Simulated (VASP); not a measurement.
# TiB7N8 (a cell with a defect) in VASP: single point with r2SCAN

Aim: the single point of TiB7N8 (a cell with a defect) with r2SCAN.

Everything below comes from runs of VASP 6.6.1. Logs are shortened: lines on timing, memory, paths and dates and some standing lists are left out, and cuts for length are marked.

## Step 1: The crystal as given

The cell holds a defect, 16 atoms: a = 5.075 Å, b = 5.075 Å, c = 5.075 Å, α = 60.00°, β = 60.00°, γ = 60.00°.

The cell was built by a generator and needn't be a form met in nature.

## Step 2: Single point, r2SCAN, collinear spin, typed start

Input file POSCAR:

```
TiB7N8
1.0
    0.0000000000      3.5885245500      3.5885245500
    3.5885245500      0.0000000000      3.5885245500
    3.5885245500      3.5885245500      0.0000000000
Ti B N
1 7 8
Direct
    0.0000000000      0.0000000000      0.0000000000
    0.0000000000      0.0000000000      0.5000000000
    0.0000000000      0.5000000000      0.0000000000
    0.0000000000      0.5000000000      0.5000000000
    0.5000000000      0.0000000000      0.0000000000
    0.5000000000      0.0000000000      0.5000000000
    0.5000000000      0.5000000000      0.0000000000
    0.5000000000      0.5000000000      0.5000000000
    0.1240486040      0.1240486040      0.1240486040
    0.1240486040      0.1240486040      0.6278541890
    0.1240486040      0.6278541890      0.1240486040
    0.1250000000      0.6250000000      0.6250000000
    0.6278541890      0.1240486040      0.1240486040
    0.6250000000      0.1250000000      0.6250000000
    0.6250000000      0.6250000000      0.1250000000
    0.6250000000      0.6250000000      0.6250000000
```

Input file INCAR.step1:

```
SYSTEM = TiB7N8
PREC = Accurate
ENCUT = 520
ISMEAR = -1
SIGMA = 0.1
LREAL = Auto
LASPH = .True.
NELM = 150
ISPIN = 2
MAGMOM = 1 0 0 0 0 0 0 0 0 0 0 0 0 0 0 0
LMAXMIX = 4
NBANDS = 54
GGA = PE
ALGO = Normal
EDIFF = 1E-4
LWAVE = .True.
LCHARG = .False.
```

Input file INCAR.step2:

```
SYSTEM = TiB7N8
PREC = Accurate
ENCUT = 520
EDIFF = 1E-6
ISMEAR = -1
SIGMA = 0.1
LREAL = Auto
LASPH = .True.
NELM = 150
ALGO = Normal
ISIF = 2
LWAVE = .False.
LCHARG = .False.
ISPIN = 2
MAGMOM = 1 0 0 0 0 0 0 0 0 0 0 0 0 0 0 0
LORBIT = 11
LMAXMIX = 4
METAGGA = R2SCAN
LMIXTAU = .True.
NBANDS = 54
ISTART = 1
```

Input file KPOINTS:

```
regular mesh
0
Gamma
  6 6 6
  0 0 0
```

Potentials or basis: VASP PAW PBE potentials, release 64 (Ti_sv, B, N).

Run with:

```
> cat potpaw_PBE.64/Ti_sv/POTCAR potpaw_PBE.64/B/POTCAR potpaw_PBE.64/N/POTCAR > POTCAR
> cp INCAR.step1 INCAR
> mpirun -np 1 vasp_std > vasp.out
> cp INCAR.step2 INCAR
> mpirun -np 1 vasp_std > vasp.out
```

OUTCAR:

```text
SYSTEM = TiB7N8
   PREC = Accurate
   ENCUT = 520
   EDIFF = 1E-6
   ISMEAR = -1
   LREAL = Auto
   LASPH = .True.
   NELM = 150
   ISIF = 2
   ISPIN = 2
   LORBIT = 11
   METAGGA = R2SCAN
   ISTART = 1

 ion  position               nearest neighbor table
   1  0.000  0.000  0.000-  10 1.54  11 1.54  13 1.54   9 1.54   3 2.54   5 2.54   2 2.54   2 2.54
                             4 2.54   6 2.54   3 2.54   4 2.54   7 2.54   5 2.54   6 2.54   7 2.54
   2  0.000  0.000  0.500-  12 1.55  14 1.55   9 1.56  10 1.56   1 2.54   1 2.54
   3  0.000  0.500  0.000-  12 1.55  15 1.55   9 1.56  11 1.56   1 2.54   1 2.54
   4  0.000  0.500  0.500-  12 1.55  16 1.55  10 1.56  11 1.56   1 2.54   1 2.54
   5  0.500  0.000  0.000-  14 1.55  15 1.55   9 1.56  13 1.56   1 2.54   1 2.54
   6  0.500  0.000  0.500-  14 1.55  16 1.55  10 1.56  13 1.56   1 2.54   1 2.54
   7  0.500  0.500  0.000-  15 1.55  16 1.55  11 1.56  13 1.56   1 2.54   1 2.54
   8  0.500  0.500  0.500-  16 1.55  14 1.55  15 1.55  12 1.55
   9  0.124  0.124  0.124-   1 1.54   2 1.56   3 1.56   5 1.56
  10  0.124  0.124  0.628-   1 1.54   4 1.56   6 1.56   2 1.56
  11  0.124  0.628  0.124-   1 1.54   4 1.56   7 1.56   3 1.56
  12  0.125  0.625  0.625-   4 1.55   3 1.55   2 1.55   8 1.55
  13  0.628  0.124  0.124-   1 1.54   6 1.56   7 1.56   5 1.56
  14  0.625  0.125  0.625-   6 1.55   5 1.55   2 1.55   8 1.55
  15  0.625  0.625  0.125-   7 1.55   5 1.55   3 1.55   8 1.55
  16  0.625  0.625  0.625-   8 1.55   6 1.55   7 1.55   4 1.55

  LATTYP: Found a face centered cubic cell.
 ALAT       =     7.1770491000

  Lattice vectors:

 A1 = (   0.0000000000,   3.5885245500,   3.5885245500)
 A2 = (   3.5885245500,   0.0000000000,   3.5885245500)
 A3 = (   3.5885245500,   3.5885245500,   0.0000000000)

Analysis of symmetry for initial positions (statically):
=====================================================================
 Subroutine PRICEL returns:
 Original cell was already a primitive cell.

 Routine SETGRP: Setting up the symmetry group for a
 face centered cubic supercell.

 Subroutine GETGRP returns: Found 24 space group operations
 (whereof 24 operations were pure point group operations)
 out of a pool of 48 trial point group operations.

The static configuration has the point symmetry T_d .

Analysis of symmetry for dynamics (positions and initial velocities):
=====================================================================
 Subroutine PRICEL returns:
 Original cell was already a primitive cell.

 Routine SETGRP: Setting up the symmetry group for a
 face centered cubic supercell.

 Subroutine GETGRP returns: Found 24 space group operations
 (whereof 24 operations were pure point group operations)
 out of a pool of 48 trial point group operations.

The dynamic configuration has the point symmetry T_d .

Analysis of structural, dynamic, and magnetic symmetry:
=====================================================================
 Subroutine PRICEL returns:
 Original cell was already a primitive cell.

 Routine SETGRP: Setting up the symmetry group for a
 face centered cubic supercell.

 Subroutine GETGRP returns: Found 24 space group operations
 (whereof 24 operations were pure point group operations)
 out of a pool of 48 trial point group operations.

The overall configuration has the point symmetry T_d .

 Subroutine INISYM returns: Found 24 space group operations
 (whereof 24 operations are pure point group operations),
 and found     1 'primitive' translations

----------------------------------------------------------------------------------------

                                     Primitive cell

  volume of cell :      92.4225

  direct lattice vectors                    reciprocal lattice vectors
     0.000000000  3.588524550  3.588524550    -0.139333030  0.139333030  0.139333030
     3.588524550  0.000000000  3.588524550     0.139333030 -0.139333030  0.139333030
     3.588524550  3.588524550  0.000000000     0.139333030  0.139333030 -0.139333030

  length of vectors
     5.074940088  5.074940088  5.074940088     0.241331888  0.241331888  0.241331888

  position of ions in fractional coordinates (direct lattice)
     0.000000000  0.000000000  0.000000000
     0.000000000  0.000000000  0.500000000
     0.000000000  0.500000000  0.000000000
     0.000000000  0.500000000  0.500000000
     0.500000000  0.000000000  0.000000000
     0.500000000  0.000000000  0.500000000
[... 8 lines left out ...]
     0.625000000  0.625000000  0.125000000
     0.625000000  0.625000000  0.625000000

  ion indices of the primitive-cell ions
   primitive index   ion index
                 1           1
                 2           2
                 3           3
                 4           4
                 5           5
                 6           6
[... 8 lines left out ...]
                15          15
[... 22 lines left out ...]

 Subroutine IBZKPT returns following result:
 ===========================================

 Found     16 irreducible k-points:

 Following reciprocal coordinates:
            Coordinates               Weight
  0.000000  0.000000  0.000000      1.000000
  0.166667  0.000000  0.000000      8.000000
  0.333333  0.000000  0.000000      8.000000
  0.500000  0.000000  0.000000      4.000000
  0.166667  0.166667  0.000000      6.000000
  0.333333  0.166667  0.000000     24.000000
[... 8 lines left out ...]
 -0.333333  0.333333  0.166667     24.000000
 -0.333333  0.500000  0.166667     12.000000
   k-points           NKPTS =     16   k-points in BZ     NKDIM =     16   number of bands    NBANDS=     54
   number of dos      NEDOS =    301   number of ions     NIONS =     16
   total plane-waves  NPLWV =  64000
   dimension x,y,z NGX =    40 NGY =   40 NGZ =   40
   dimension x,y,z NGXF=    80 NGYF=   80 NGZF=   80
   ions per type =               1   7   8
   NGX,Y,Z   is equivalent  to a cutoff of  13.10, 13.10, 13.10 a.u.
   NGXF,Y,Z  is equivalent  to a cutoff of  26.21, 26.21, 26.21 a.u.
 SYSTEM =  TiB7N8
   PREC   = accura    normal or accurate (medium, high low for compatibility)
   ISTART =      1    job   : 0-new  1-cont  2-samecut
   ICHARG =      0    charge: 1-file 2-atom 10-const
   ISPIN  =      2    spin polarized calculation?
   LNONCOLLINEAR =      F non collinear calculations
   LSORBIT =      F    spin-orbit coupling
   LASPH  =      T    aspherical Exc in radial PAW
   ENCUT  =  520.0 eV  38.22 Ry    6.18 a.u.   9.44  9.44  9.44*2*pi/ulx,y,z
   NELM   =    150;   NELMIN=  2; NELMDL=  0     # of ELM steps
   EDIFF  = 0.1E-05   stopping-criterion for ELM
   LREAL  =      T    real-space projection
   EDIFFG = 0.1E-04   stopping-criterion for IOM
   NSW    =      0    number of steps for IOM
   IBRION =     -1    ionic relax: 0-MD 1-quasi-New 2-CG
   NFREE  =      0    steps in history (QN), initial steepest desc. (CG)
   ISIF   =      2    stress and relaxation
   ISYM   =      2    0-nonsym 1-usesym 2-fastsym
   POTIM  = 0.5000    time-step for ionic-motion
   TEBEG  =    0.0;   TEEND  =   0.0 temperature during run
   PSTRESS=    0.0 pullay stress
   NELECT =      73.0000    total number of electrons
   NUPDOWN=      -1.0000    fix difference up-down
   EMIN   =  10.00;   EMAX   =-10.00  energy-range for DOS
   EFERMI =   0.00;   METHOD = LEGACY
   ISMEAR =    -1;   SIGMA  =   0.10  broadening in eV -4-tet -1-fermi 0-gaus
   EFERMI_NEDOS =   21; number of points for ismear=-14 and -15
   IALGO  =     38    algorithm
   IMIX   =      4    mixing-type and parameters
     AMIX     =   0.40;   BMIX     =  1.00
     AMIX_MAG =   1.60;   BMIX_MAG =  1.00
  volume/ion in A,a.u.               =       5.78        38.98
  Fermi-wavevector in a.u.,A,eV,Ry     =   1.513294  2.859710 31.158124  2.290058
  Thomas-Fermi vector in A             =   2.623104
   LORBIT       =     11    0 simple, 1 ext, 2 COOP (PROOUT), +10 PAW based schemes
   METAGGA = R2SCAN    functional components
   LHFCALC =     F    Hartree Fock is set to
   AEXX    =    0.0000 exact exchange contribution
   IVDW    =     0    specifies the selected vdW correction
   LEPSILON=     F    determine dielectric tensor
   LRPA    =     F    only Hartree local field effects (RPA)
 spin polarized calculation
  energy-cutoff  :      520.00
  volume of cell :       92.42
 maximum number of plane-waves:      2511
 NGX is ok and might be reduce to    40
   NGX = 19   NGY = 19   NGZ = 19

 number of electron      72.9999990 magnetization       0.7853551

 Free energy of the ion-electron system (eV)
  ---------------------------------------------------
  ext. energy  EPLUGINS =         0.00000000
  ---------------------------------------------------
  free energy    TOTEN  =      -141.76476669 eV

  energy without entropy =     -141.67917864  energy(sigma->0) =     -141.72197267

 E-fermi :  14.0247     XC(G=0): -14.1506

 val. band max:       14.0187832239   @ k =  -0.1667   0.1667   0.0000
 cond. band min:      14.0418338903   @ k =   0.1667   0.0000   0.0000
 fundamental gap:      0.0230506664
 Fermi energy:        14.0246971904

 spin component 1

 k-point     1 :       0.0000    0.0000    0.0000
  band No.  band energies     occupation
      1     -46.3748      1.00000
      2     -22.8635      1.00000
      3     -22.8634      1.00000
      4     -22.8634      1.00000
      5     -12.7148      1.00000
      6      -8.4540      1.00000
[... 805 lines left out ...]
     47      19.5539      0.00000
     48      19.5616      0.00000
 Fermi energy:        14.0246971904

 spin component 2

 k-point     1 :       0.0000    0.0000    0.0000
  band No.  band energies     occupation
      1     -45.7815      1.00000
      2     -22.3083      1.00000
      3     -22.3082      1.00000
      4     -22.3081      1.00000
      5     -12.6790      1.00000
      6      -8.4335      1.00000
[... 805 lines left out ...]
     47      19.6489      0.00000
     48      19.6538      0.00000
 [bands above 48 left out]

------------------------ aborting loop because EDIFF is reached ----------------------------------------

  FORCE on cell =-STRESS in cart. coord.  units (eV):
  Direction    XX          YY          ZZ          XY          YZ          ZX
  --------------------------------------------------------------------------------------
  -------------------------------------------------------------------------------------
  Total       52.7539913     52.7539913     52.7539913     -0.0000000      0.0000000      0.0000000
  in kB      914.5093398    914.5093398    914.5093398     -0.0000000      0.0000000      0.0000000
  external PRESSURE =     914.5093398 kB  Pullay stress =       0.0000000 kB

 VOLUME and BASIS-vectors are now :
 -----------------------------------------------------------------------------
  energy-cutoff  :      520.00
  volume of cell :       92.42
      direct lattice vectors                 reciprocal lattice vectors
     0.000000000  3.588524550  3.588524550    -0.139333030  0.139333030  0.139333030
     3.588524550  0.000000000  3.588524550     0.139333030 -0.139333030  0.139333030
     3.588524550  3.588524550  0.000000000     0.139333030  0.139333030 -0.139333030

 POSITION                                       TOTAL-FORCE (eV/Angst)
 -----------------------------------------------------------------------------------
      0.00000      0.00000      0.00000        -0.000000     -0.000000     -0.000000
      1.79426      1.79426      0.00000        -0.000000     -0.000000      0.139383
      1.79426      0.00000      1.79426        -0.000000      0.139383     -0.000000
      3.58852      1.79426      1.79426        -0.139383     -0.000000     -0.000000
      0.00000      1.79426      1.79426         0.139383     -0.000000     -0.000000
      1.79426      3.58852      1.79426        -0.000000     -0.139383     -0.000000
[... 8 lines left out ...]
      2.69139      2.69139      4.48566         0.036677      0.036677     -0.036677
      4.48566      4.48566      4.48566        -0.036677     -0.036677     -0.036677
 -----------------------------------------------------------------------------------
    total drift:                               -0.000002     -0.000002     -0.000002

  FREE ENERGIE OF THE ION-ELECTRON SYSTEM (eV)
  ---------------------------------------------------
  free  energy   TOTEN  =      -141.7647666933 eV

  energy  without entropy=     -141.6791786446  energy(sigma->0) =     -141.72197267

 total charge

# of ion       s       p       d       tot
------------------------------------------
    1        2.642   6.745   3.828  13.215
    2        0.690   1.363   0.000   2.054
    3        0.690   1.363   0.000   2.054
    4        0.690   1.363   0.000   2.054
    5        0.690   1.363   0.000   2.054
    6        0.690   1.363   0.000   2.054
[... 8 lines left out ...]
   15        1.235   2.804   0.000   4.039
   16        1.235   2.804   0.000   4.039
--------------------------------------------------
tot         17.563  39.021   3.828  60.412

 magnetization (x)

# of ion       s       p       d       tot
------------------------------------------
    1        0.006   0.010   0.476   0.491
    2        0.013   0.021   0.000   0.035
    3        0.013   0.021   0.000   0.035
    4        0.013   0.021   0.000   0.035
    5        0.013   0.021   0.000   0.035
    6        0.013   0.021   0.000   0.035
[... 8 lines left out ...]
   15       -0.000  -0.003   0.000  -0.003
   16       -0.000  -0.003   0.000  -0.003
--------------------------------------------------
tot          0.083   0.085   0.476   0.644
```

It took 9.6 min on 1 thread of Intel Xeon 6975P-C (Granite Rapids), shared host; peak memory 0.39 GiB.

What came out:

| Quantity | Value |
| --- | --- |
| Free energy | -141.7648 eV |
| Pressure | 91.5 GPa |
| Largest force | 19.493 eV/Å |
| Band gap on the k mesh | none (metal or under the smearing width) |
| Net moment | 0.79 μB per cell |
| Site moments | Ti +0.49; B +0.04, +0.00; N -0.01, -0.00 μB |
| Valence electrons inside the program's atomic spheres | Ti 13.21; B 2.05; N 4.17, 4.04 |

Forces on the atoms (eV/Å):
```
Ti    0.000   0.000   0.000
B     0.000   0.000   0.139
B     0.000   0.139   0.000
B    -0.139   0.000   0.000
B     0.139   0.000   0.000
B     0.000  -0.139   0.000
B     0.000   0.000  -0.139
B     0.000   0.000   0.000
N    11.255  11.255  11.255
N   -11.255 -11.255  11.255
N   -11.255  11.255 -11.255
N    -0.037   0.037   0.037
N    11.255 -11.255 -11.255
N     0.037  -0.037   0.037
N     0.037   0.037  -0.037
N    -0.037  -0.037  -0.037
```

Caveat: the pressure on the cell as given is tens of GPa; the PAW data sets were made with another functional, which shifts forces and pressure a little.
